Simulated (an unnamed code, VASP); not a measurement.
# InS in two plane-wave programs, part 2 of 3

Aim: how closely do two programs agree when they are given the same cell, functional and k mesh? The cell is taken from a series of runs on this material, whose earlier steps may have relaxed, scaled, displaced or heated it; both programs get it as it stands.

VASP 6.6.1 and the unnamed code.

So far: Starting point; VASP: zone-centre phonons, PBEsol, pair 1.

### Step 2. VASP: zone-centre phonons, PBEsol, pair 1 (continued)

Level of this step: PBEsol; plane waves and PAW (In_d, S) (VASP).

Numbers of over 12 decimals in the logs are rounded to 6 here.

Parts of OUTCAR (step 2):

```text
ion  position               nearest neighbor table
   1  0.330  0.661  0.368-   3 2.53   3 2.55   3 2.55   2 2.78
   2  0.330  0.661  0.285-   4 2.53   4 2.55   4 2.55   1 2.78
   3  0.670  0.339  0.401-   1 2.53   1 2.55   1 2.55
   4  0.670  0.339  0.252-   2 2.53   2 2.55   2 2.55

  LATTYP: Found a base centered orthorhombic cell.
 ALAT       =     4.0364112295
 B/A-ratio  =     1.6495721977
 C/A-ratio  =     8.3490006553

 Subroutine GETGRP returns: Found  4 space group operations
 (whereof  2 operations were pure point group operations)

The static configuration has the point symmetry C_1h.
 The point group associated with its full space group is C_2v.

 Found     25 irreducible k-points:

   k-points           NKPTS =     25   k-points in BZ     NKDIM =     25   number of bands    NBANDS=     25

   dimension x,y,z NGX =    30 NGY =   28 NGZ =  250
   dimension x,y,z NGXF=    60 NGYF=   56 NGZF=  500

   ENCUT  =  500.0 eV  36.75 Ry    6.06 a.u.   7.36  7.10 61.44*2*pi/ulx,y,z

   NELECT =      38.0000    total number of electrons

 k-points in reciprocal lattice and weights: Automatic mesh
   0.00000000  0.00000000  0.00000000       0.012
   0.11111111  0.00000000  0.00000000       0.049
   0.22222222  0.00000000  0.00000000       0.049
   0.33333333  0.00000000  0.00000000       0.049
   0.44444444  0.00000000  0.00000000       0.049
   0.00000000  0.11111111  0.00000000       0.025
   0.11111111  0.11111111  0.00000000       0.049
   0.22222222  0.11111111  0.00000000       0.049
   0.33333333  0.11111111  0.00000000       0.049
[...]
0.00000000  0.44444444  0.00000000       0.025
   0.11111111  0.44444444  0.00000000       0.025

 average (electrostatic) potential at core
       1-104.0925       2-104.0925       3 -94.5691       4 -94.5691

  Total       -2.3087695     -0.7534881     -0.0219278      0.0000000      0.0000000      0.0000000
  in kB       -8.1682516     -2.6657837     -0.0775788      0.0000000      0.0000000      0.0000000
  external PRESSURE =      -3.6372047 kB  Pullay stress =       0.0000000 kB

  energy-cutoff  :      500.00
  volume of cell :      452.86
      direct lattice vectors                 reciprocal lattice vectors
     4.036411229  0.000000000  0.000000000     0.247744827  0.150187319  0.000000000
    -2.018205615  3.329175871  0.000000000     0.000000000  0.300374639  0.000000000
     0.000000000  0.000000000 33.700000000     0.000000000  0.000000000  0.029673591

 POSITION                                       TOTAL-FORCE (eV/Angst)
 -----------------------------------------------------------------------------------
      0.00000      2.20009     12.39145        -0.000000      0.000637     -0.011622
      0.00000      2.20009      9.60855        -0.000000      0.000637      0.011622
      2.01821      1.12909     13.52168         0.000000     -0.000637      0.009588
      2.01821      1.12909      8.47832         0.000000     -0.000637     -0.009588
 -----------------------------------------------------------------------------------
    total drift:                               -0.000074     -0.000936     -0.000173

 Eigenvectors and eigenvalues of the dynamical matrix
 ----------------------------------------------------

   1 f  =    8.242716 THz    51.790510 2PiTHz  274.947399 cm-1    34.089118 meV
             X         Y         Z           dx          dy          dz
      0.000000  2.200086 12.391448    -0.000000    0.067305    0.409662
      0.000000  2.200086  9.608552    -0.000000    0.067305   -0.409662
      2.018206  1.129090 13.521676     0.000000   -0.126655   -0.558217
      2.018206  1.129090  8.478324     0.000000   -0.126655    0.558217

   2 f  =    7.964367 THz    50.041595 2PiTHz  265.662696 cm-1    32.937962 meV
             X         Y         Z           dx          dy          dz
      0.000000  2.200086 12.391448     0.000000   -0.079455   -0.318752
      0.000000  2.200086  9.608552    -0.000000    0.079455   -0.318752
      2.018206  1.129090 13.521676    -0.000000    0.165476    0.603906
      2.018206  1.129090  8.478324     0.000000   -0.165476    0.603906

   3 f  =    7.283802 THz    45.765477 2PiTHz  242.961477 cm-1    30.123370 meV
             X         Y         Z           dx          dy          dz
      0.000000  2.200086 12.391448    -0.000000    0.324205   -0.089239
      0.000000  2.200086  9.608552    -0.000000    0.324205    0.089239
      2.018206  1.129090 13.521676     0.000000   -0.611794    0.112411
      2.018206  1.129090  8.478324     0.000000   -0.611794   -0.112411

   4 f  =    7.208925 THz    45.295014 2PiTHz  240.463867 cm-1    29.813706 meV
             X         Y         Z           dx          dy          dz
      0.000000  2.200086 12.391448     0.000000   -0.299718    0.085569
      0.000000  2.200086  9.608552    -0.000000    0.299718    0.085569
      2.018206  1.129090 13.521676    -0.000000    0.613576   -0.162394
      2.018206  1.129090  8.478324     0.000000   -0.613576   -0.162394

   5 f  =    7.179328 THz    45.109049 2PiTHz  239.476611 cm-1    29.691302 meV
             X         Y         Z           dx          dy          dz
      0.000000  2.200086 12.391448     0.330272    0.000000   -0.000000
      0.000000  2.200086  9.608552     0.330272    0.000000    0.000000
      2.018206  1.129090 13.521676    -0.625236   -0.000000    0.000000
      2.018206  1.129090  8.478324    -0.625236   -0.000000   -0.000000

   6 f  =    7.113614 THz    44.696155 2PiTHz  237.284622 cm-1    29.419530 meV
             X         Y         Z           dx          dy          dz
      0.000000  2.200086 12.391448     0.303172    0.000000   -0.000000
      0.000000  2.200086  9.608552    -0.303172   -0.000000   -0.000000
      2.018206  1.129090 13.521676    -0.638817   -0.000000    0.000000
      2.018206  1.129090  8.478324     0.638817    0.000000    0.000000

   7 f  =    3.988670 THz    25.061551 2PiTHz  133.047700 cm-1    16.495805 meV
             X         Y         Z           dx          dy          dz
      0.000000  2.200086 12.391448    -0.000000   -0.002492   -0.569398
      0.000000  2.200086  9.608552    -0.000000   -0.002492    0.569398
      2.018206  1.129090 13.521676     0.000000    0.004705   -0.419235
      2.018206  1.129090  8.478324     0.000000    0.004705    0.419235

   8 f  =    1.277513 THz     8.026850 2PiTHz   42.613244 cm-1     5.283367 meV
             X         Y         Z           dx          dy          dz
      0.000000  2.200086 12.391448     0.638817   -0.000000   -0.000000
      0.000000  2.200086  9.608552    -0.638817    0.000000   -0.000000
      2.018206  1.129090 13.521676     0.303172   -0.000000   -0.000000
      2.018206  1.129090  8.478324    -0.303172    0.000000   -0.000000

   9 f  =    1.269153 THz     7.974322 2PiTHz   42.334380 cm-1     5.248792 meV
             X         Y         Z           dx          dy          dz
      0.000000  2.200086 12.391448     0.000000    0.635491    0.003084
      0.000000  2.200086  9.608552    -0.000000   -0.635491    0.003084
      2.018206  1.129090 13.521676     0.000000    0.310066    0.000277
      2.018206  1.129090  8.478324    -0.000000   -0.310066    0.000277

  10 f/i=    0.001265 THz     0.007951 2PiTHz    0.042209 cm-1     0.005233 meV
             X         Y         Z           dx          dy          dz
      0.000000  2.200086 12.391448     0.625236    0.000000   -0.000000
      0.000000  2.200086  9.608552     0.625236    0.000000   -0.000000
      2.018206  1.129090 13.521676     0.330272    0.000000   -0.000000
      2.018206  1.129090  8.478324     0.330272    0.000000   -0.000000

  11 f/i=    0.006808 THz     0.042779 2PiTHz    0.227106 cm-1     0.028158 meV
             X         Y         Z           dx          dy          dz
      0.000000  2.200086 12.391448    -0.000000    0.002622   -0.625352
      0.000000  2.200086  9.608552    -0.000000   -0.002622   -0.625352
      2.018206  1.129090 13.521676    -0.000000    0.001141   -0.330040
      2.018206  1.129090  8.478324    -0.000000   -0.001141   -0.330040

  12 f/i=    0.009013 THz     0.056631 2PiTHz    0.300643 cm-1     0.037275 meV
             X         Y         Z           dx          dy          dz
      0.000000  2.200086 12.391448    -0.000000    0.624784   -0.000095
      0.000000  2.200086  9.608552    -0.000000    0.624784    0.000095
      2.018206  1.129090 13.521676    -0.000000    0.331127    0.000131
      2.018206  1.129090  8.478324    -0.000000    0.331127   -0.000131

 ELASTIC MODULI CONTR FROM IONIC RELAXATION (kBar)
 Direction    XX          YY          ZZ          XY          YZ          ZX
 --------------------------------------------------------------------------------
 XX         -84.2957    -37.3822    -60.2186      0.0000      0.0000     -0.0000
 YY         -37.3822    -89.9419    -57.7028      0.0000     -0.0000     -0.0000
 ZZ         -60.2186    -57.7028   -209.6548      0.0000      0.0000     -0.0000
 XY           0.0000      0.0000      0.0000    -15.6643     -0.0000     -0.0000
 YZ           0.0000     -0.0000     -0.0000     -0.0000    -68.2830      0.0000
 ZX          -0.0000     -0.0000     -0.0000     -0.0000      0.0000    -81.2311
 --------------------------------------------------------------------------------
```

### Step 3. The unnamed code: zone-centre phonons, PBEsol, pair 1

The unnamed code runs on its PAW soft_1 files.

The same cell, functional and mesh now go to the unnamed code, which takes its cutoff from its data sets.

The input, input.yaml:

```yaml
crystal:
  lattice:
    - [4.0364112295, 0.0, 0.0]
    - [-2.0182056148, 3.3291758713, 0.0]
    - [0.0, 0.0, 33.7]
  atoms:
    - { symbol: In, position: [0.3304249952, 0.6608499903, 0.3676987681] }
    - { symbol: In, position: [0.3304249952, 0.6608499903, 0.285120223] }
    - { symbol: S, position: [0.6695750048, 0.3391500097, 0.4012366693] }
    - { symbol: S, position: [0.6695750048, 0.3391500097, 0.2515823218] }
  periodic: [true, true, false]
kpoints:
  mp_grid: { grid: [9, 9, 1] }
hamiltonian:
  xc: pbesol
  pseudopotentials: { kind: paw, paw: { folder: soft_1 }, xc_functional: pbe }
scf:
  occupations: { method: fixed }
output:
  eigenvalues: true
phonons:
  method: dfpt
```

On the command line:

```bash
$ dft run input.yaml --threads 4 --pin off --max-ram 16384MiB --backend cpu --events-out ev --progress --plain --runs-dir out
```

Output:

```text
Warning: crystal.symmetry: narrowed to the stabiliser of the run's FFT grids — unitary ops 4 → 2. A phonons.method: dfpt run fills in the rows of the dynamical matrix that it does not solve by its symmetry operations, which is exact only for operations that map its FFT grids onto themselves: filled in by any other, the frequencies could depend on the order in which like atoms are typed, or, by more than the grids' own error, on where the crystal sits among the grids' points. Excluded: 2 operations. The run can therefore solve more perturbations, solve them on more k-points, or both, and cost more. [rest of the remark cut]
Engine: dft, aarch64-unknown-linux-gnu
Pseudopotentials: kind: paw
Pseudopotential: In, paw, valence charge 13, recommended cutoff 420 eV (normal), soft_1/In.paw
Pseudopotential: S, paw, valence charge 6, recommended cutoff 420 eV (normal), soft_1/S.paw
Functional definition: PBEsol
  exchange = pbesol_x
  correlation = pbesol_c
Crystal: 4 atoms, lattice volume = 452.858 Å³
Basis set: ecut = 420 eV, 8905 PW (Γ), exchange–correlation on 54×54×480 points (8 copies of the dense FFT grid, shifted against one another)
Bands: 23, of which v1, the nominal top of the filled ones, is band 19 counted from 1 (18 counted from 0)
Symmetry: 4 space group operations
k-points: 25 of 81 (irreducible under 2 space group operations, time reversal used)
Non-local potential: In, projectors of the file, l = 0: 2, l = 1: 2, l = 2: 2, l = 3: 1
Non-local potential: S, projectors of the file, l = 0: 2, l = 1: 2, l = 2: 1
PAW form: soft (Blöchl's): semilocal exchange-correlation on the pseudo side does not see the compensation charge
PAW frozen core: In, regenerated for the run's functional, and the local potential with it (the file was generated under x = pbe(κ = 0.804, μ = 0.219515), c = pbe(β = 0.066725))
PAW frozen core: S, regenerated for the run's functional, and the local potential with it (the file was generated under x = pbe(κ = 0.804, μ = 0.219515), c = pbe(β = 0.066725))
PAW one-centre angular grid: In, 590 points (default); XC on 64 Gauss nodes
PAW one-centre angular grid: S, 110 points (default); XC on 64 Gauss nodes
Initial density: superposition of atomic densities (neutral atoms: chi_scale 0, normalization atom)
Initial wavefunctions: pseudopotential atomic-orbital guess
Functional: x = pbesol(κ = 0.804, μ = 0.123457), c = pbesol(β = 0.046)
SCF iter   1: F=—  HF=-12823.507275 eV  |F-HF|=—  |Δ(HF+E_count)|=         —  Δρ=1.75e-2  dr2=2.77e0  ethr=3.10e-3  ⟨swp⟩=7.4  Hψ=3344  notcnv=0  defer=49
preconditioner: auto → Resta (q_TF=auto, 1.805 Å⁻¹)  ε∞=1.7  [insulator: Δε(μ)=1.681 eV  Ē_g=12.957 eV  n_scr=18 (ndim 8)  ℏωp=10.8 eV  f_vac=0.733  ε∞_Penn≈1.7  vacuum switching on, ρ_ref=1.2e-2 e/Å³]
SCF iter   2: F=—  HF=-12822.859774 eV  |F-HF|=—  |Δ(HF+E_count)|=   6.48e-1  Δρ=8.98e-3  dr2=6.81e-1  ethr=3.10e-3  ⟨swp⟩=4.9  Hψ=1694  notcnv=0  defer=49
SCF iter   3: F=—  HF=-12822.760212 eV  |F-HF|=—  |Δ(HF+E_count)|=   9.96e-2  Δρ=4.51e-3  dr2=1.10e-1  ethr=1.79e-3  ⟨swp⟩=4.6  Hψ=1333  notcnv=0  defer=49
SCF iter   4: F=—  HF=-12822.747719 eV  |F-HF|=—  |Δ(HF+E_count)|=   1.25e-2  Δρ=1.86e-3  dr2=1.50e-2  ethr=2.89e-4  ⟨swp⟩=3.7  Hψ=1276  notcnv=0  defer=50
SCF iter   5: F=—  HF=-12822.746369 eV  |F-HF|=—  |Δ(HF+E_count)|=   1.35e-3  Δρ=3.45e-4  dr2=7.06e-4  ethr=3.95e-5  ⟨swp⟩=2.8  Hψ=1038  notcnv=0  defer=50
SCF iter   6: F=—  HF=-12822.746451 eV  |F-HF|=—  |Δ(HF+E_count)|=   8.22e-5  Δρ=7.11e-5  dr2=2.27e-5  ethr=1.86e-6  ⟨swp⟩=3.4  Hψ=1480  notcnv=0  defer=50
SCF iter   7: F=—  HF=-12822.746462 eV  |F-HF|=—  |Δ(HF+E_count)|=   1.09e-5  Δρ=1.96e-5  dr2=3.80e-6  ethr=5.98e-8  ⟨swp⟩=3.0  Hψ=1305  notcnv=0  defer=50
SCF iter   8: F=—  HF=-12822.746495 eV  |F-HF|=—  |Δ(HF+E_count)|=   3.34e-5  Δρ=6.27e-6  dr2=3.45e-7  ethr=9.99e-9  ⟨swp⟩=3.3  Hψ=1074  notcnv=0  defer=49
SCF iter   9: F=—  HF=-12822.746495 eV  |F-HF|=—  |Δ(HF+E_count)|=   4.12e-8  Δρ=9.32e-7  dr2=5.84e-9  ethr=9.09e-10  ⟨swp⟩=2.8  Hψ=1262  notcnv=0  defer=49
SCF iter  10: F=—  HF=-12822.746495 eV  |F-HF|=—  |Δ(HF+E_count)|=   1.92e-9  Δρ=2.60e-7  dr2=2.41e-10  ethr=1.54e-11  ⟨swp⟩=3.6  Hψ=1455  notcnv=0  defer=49
SCF iter  11: F=-12822.746495 eV  HF=-12822.746495 eV  |F-HF|=4.91e-11  |Δ(HF+E_count)|=  1.46e-11  Δρ=4.24e-8  dr2=8.91e-12  ethr=1.00e-12  ⟨swp⟩=22.4  Hψ=6819  notcnv=0
SCF 1 converged in 11 iterations: F = -12822.746495 eV  dr2 = 8.91e-12
  greatest PAW one-centre occupation: 0.982 electrons in one spin orbital (limit 2), on the In atom at site 0 (counted from 0), in its partial waves of l = 2
DFPT response loops at Γ: preconditioner auto → none (the input reference at scf.mixing.eps_inf says where Resta's filter doesn't serve); β = 0.50; Broyden in place of MSR1
SCF converged after 11 iterations
Free energy (F): -12822.746495 eV
Harris-Foulkes:  -12822.746495 eV  (|F-HF|=4.91e-11)
Internal energy: -12822.746495 eV  (E = F + TS)
E sigma→0 (E₀):  -12822.746495 eV
Fermi energy:    -6.243301 eV
--- Per-component energies (eV) ---
  E_band       = -595.230233
  E_kinetic    = 646.007010
  E_local      = -63416.511872  (includes V_loc(G=0)·N_el)
  E_nonlocal   = 726.683220
  E_hartree    = 31182.473558
  E_xc         = -457.337858
  E_vxc        = -341.703473  (∫ρ·V_xc dr)
  E_paw        = -9461.129544  (= ΣΔE_a)
  E_vpaw       = -574.652593  (= ΣTr[D̂ρ^β])
  E_aug_tail   = 0.000267  (compensation charges beyond the density's cutoff)
  E_ewald      = 27956.473018
  E_core_change = 0.595706  (= ΣΔE_core)
  E_smearing   = -0.000000  (= −TS)
  E_closure    = -0.000000  (closes the sum)
  Σ components = -12822.746495   (vs F -12822.746495, Δ=0.00e0)
--- Band table (eV; the first three rows and the last of 25) ---
  k-point 0: bands = [... 15 lower, -7.3026, -7.1417, -7.0727, -6.3469, -4.8133, -3.4487, -1.2265, -0.8889]
  k-point 1: bands = [... 15 lower, -7.6056, -7.5353, -7.4395, -6.2583, -4.2812, -2.9986, -1.5147, -1.0936]
  k-point 2: bands = [... 15 lower, -8.0943, -7.8894, -7.7558, -6.2528, -3.6976, -3.2215, -1.4313, -1.1143]
  k-point 24: bands = [... 15 lower, -8.7745, -8.6199, -7.9271, -6.6961, -3.0518, -2.9139, -1.8584, -0.7222]
--- Phonons (Γ-DFPT): 12 representative perturbations + reference, on 25 of 81 k-points (Σ response iterations 45) ---
  ASR residual: 3.733e-5 → 0.000e0 eV/Å²; symmetrization residual: 1.093e-5 eV/Å²
  The last average, over the group as it would stand without the narrowing to the FFT grids, took up to 6.037e-6 eV/Å² of the zone centre's force constants
  ASR residual per site (eV/Å²): 3.37e-5 3.30e-5 3.73e-5 3.24e-5
  Γ frequencies (cm⁻¹): 0.00 0.00 0.00 41.46 42.86 133.18 238.31 240.52 241.56 243.89 265.92 274.32
  non-analytic LO–TO correction: not included (Born effective charges unavailable; polar crystals: no LO–TO splitting at Γ)
```

Run time: 99 s. Hardware: 4 threads of Arm Neoverse V1, shared host; peak memory 1.5 GiB.

In the SCF lines HF is the Harris–Foulkes energy and dr2 the Hartree energy of the density residual, in eV; the loop may stop once dr2 is under the threshold and the program's other checks hold. Hψ counts applications of the Hamiltonian.

### Step 4. Side by side

Known differences besides the potentials themselves: fixed occupations in the unnamed code, narrow Gaussian smearing in VASP; the unnamed code cuts the interaction across the vacuum, VASP repeats the sheet without a dipole correction; the cutoff is 420 eV in the unnamed code and 500 eV in VASP; the unnamed code makes its cores anew for this functional, VASP keeps those of its PBE data sets. Total energies have different zeros and are not compared.

The two programs side by side:

| quantity | unnamed code | VASP | difference |
| --- | --- | --- | --- |
| optical mode 1 (cm⁻¹) | 41.5 | 42.3 | -0.9 |
| optical mode 2 (cm⁻¹) | 42.9 | 42.6 | +0.2 |
| optical mode 3 (cm⁻¹) | 133.2 | 133.0 | +0.10 % |
| optical mode 4 (cm⁻¹) | 238.3 | 237.3 | +0.43 % |
| optical mode 5 (cm⁻¹) | 240.5 | 239.5 | +0.44 % |
| optical mode 6 (cm⁻¹) | 241.6 | 240.5 | +0.46 % |
| optical mode 7 (cm⁻¹) | 243.9 | 243.0 | +0.38 % |
| optical mode 8 (cm⁻¹) | 265.9 | 265.7 | +0.10 % |
| optical mode 9 (cm⁻¹) | 274.3 | 274.9 | -0.23 % |

Modes are paired by rising frequency, not by their patterns, so a pair may set unlike modes beside each other; they are those without the splitting of longitudinal modes. Where the cell holds vacuum, a pressure given here is an average over it and none of the material.

(Part 2 of 3 ends here.)

[Lines on the potential files, build, host, timing and source positions are cut from VASP's logs without a mark.]

[Logs are printed without paths, hosts, clocks, repeated set-up lines and the standing remarks that a program may print on its own settings, such as how far it seeks lower states.]

[Hosts, paths, dates, database ids (printed as entryN), source tags and the programs' standing remarks are cut or masked in the printed files.]

[VASP runs that did not converge can be left out without a line of their own.]
